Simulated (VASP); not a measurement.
Data:

```
CELL_PARAMETERS angstrom
      2.04423    -3.54071     0.00000
      2.04423     3.54071     0.00000
      0.00000     0.00000     5.60396
ATOMIC_POSITIONS crystal
  Mn 0.00000 0.00000 0.50000
  Mn 0.00000 0.00000 0.00000
  Sb 0.33333 0.66667 0.25000
  Sb 0.66667 0.33333 0.75000
```
Starting moments (μB, in the order of the record's atoms Mn Mn Sb Sb): 3.2 3.2 -0.1 -0.1.

All values below come from PBE GGA, VASP's PBE PAW potentials (set 64) (plane waves; VASP). Run with 520 eV cut-off, Gaussian smearing of 0.050 eV, potentials Mn_pv Sb.

### Question
Give the spin-up energies of bands 11 to 24 at the high-symmetry points, in eV from the Fermi level.

### Answer

```csv
band,Γ,M,K,A,L,H
11,-4.04,-3.76,-4.46,-3.38,-3.36,-4.56
12,-3.28,-3.38,-3.39,-3.38,-3.36,-4.56
13,-2.96,-3.14,-3.39,-3.13,-3.06,-3.11
14,-2.96,-3.00,-2.78,-3.13,-3.06,-3.11
15,-2.60,-2.55,-2.40,-2.53,-2.41,-2.52
16,-2.60,-2.42,-2.40,-2.53,-2.41,-2.52
17,-1.73,-2.41,-2.09,-2.53,-2.27,-2.22
18,-1.73,-2.29,-1.84,-2.53,-2.27,-2.22
19,-0.21,-1.90,-1.84,-0.37,-2.13,-1.66
20,0.49,-1.76,-1.75,-0.37,-2.13,-1.66
21,0.49,-1.74,-0.69,1.89,0.18,-1.62
22,2.45,-0.63,-0.69,1.89,0.18,-1.62
23,2.45,0.98,0.34,1.89,1.39,3.37
24,2.89,3.40,0.34,1.89,1.39,3.37
```

### Question
Give the spin-down energies of bands 11 to 24 at the high-symmetry points, in eV from the Fermi level.

### Answer

```
band      Γ      M      K      A      L      H
----  -----  -----  -----  -----  -----  -----
11    -2.70  -2.93  -3.62  -1.82  -2.21  -4.22
12    -1.14  -2.52  -2.49  -1.82  -2.21  -4.22
13    -0.19  -2.33  -2.49  -1.82  -1.67  -1.34
14    -0.19  -2.22  -2.00  -1.82  -1.67  -1.34
15     0.18  -1.29  -0.39   0.40   0.21   0.32
16     0.18   0.35   0.51   0.40   0.21   0.32
17     0.58   0.57   0.51   0.40   0.73   0.58
18     0.58   0.66   0.62   0.40   0.73   0.58
19     1.44   0.84   1.26   0.83   0.75   1.03
20     1.44   1.34   1.26   0.83   0.75   1.03
21     2.62   1.51   1.53   3.10   1.92   1.34
22     2.74   1.83   1.53   3.10   1.92   1.34
23     3.09   3.15   2.29   3.10   2.93   4.32
24     3.98   4.54   2.29   3.10   2.93   4.32
```

It has no gap at this level: it comes out as a metal or semimetal.

The compound is MnSb in the NiAs type structure. It was relaxed first, which changed the volume by -5 %.
